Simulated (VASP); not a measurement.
Computed with LDA (Ceperley-Alder, Perdew-Zunger), VASP's LDA PAW potentials (set 64) (plane waves; VASP).

VASP input:

### POSCAR
```
Sr(AsRu)2
1
   -2.0456570000     2.0456570000     5.5864700000
    2.0456570000    -2.0456570000     5.5864700000
    2.0456570000     2.0456570000    -5.5864700000
Sr As Ru
1 2 2
Direct
  0.0000000000   0.0000000000   0.0000000000
  0.6432200000   0.6432200000   0.0000000000
  0.3567800000   0.3567800000   0.0000000000
  0.2500000000   0.7500000000   0.5000000000
  0.7500000000   0.2500000000   0.5000000000
```

**KPOINTS**
```
K-points
0
Gamma
  6 6 6
```

**INCAR**
```
# general
SYSTEM =Sr(AsRu)2
PREC   =Accurate
ENCUT  =300
LREAL  =F
LASPH  =T   # aspherical one-centre terms

# electronic loop
EDIFF  =1E-6   # SCF stop (eV)
NELM   =100
ALGO   =Normal   # blocked Davidson
LMAXMIX=4   # l cut-off of mixed one-centre charges

# smearing
ISMEAR =0
SIGMA  =0.05   # width (eV)

# ions
ISIF   =2   # forces and stress, cell fixed

# output
LWAVE  =F
LCHARG =F
```

POTCAR, in this order: Sr_sv As Ru_pv (LDA.64 set). Program: vasp_std.

Q: What will the output report for the number of irreducible k-points (NKPTS), largest plane-wave count, number of space-group operations, FFT grid (NGX, NGY, NGZ)?

A: 
```yaml
number of irreducible k-points (NKPTS): 30
largest_plane_wave_count: 1119
number_of_space_group_operations: 16
FFT grid (NGX, NGY, NGZ): 36 × 36 × 36
```

The structure comes from a computed database's Ru2SrAs2 entry (I4/mmm); how it stands against other phases isn't given here. The cell in the POSCAR is that entry's with the lattice scaled by 0.98 (volume -5.9 %), and it was not relaxed at this level. The k-mesh is coarse (spacing up to 0.36 per Å, 2π included), so energies and forces from this run may not be converged in it.
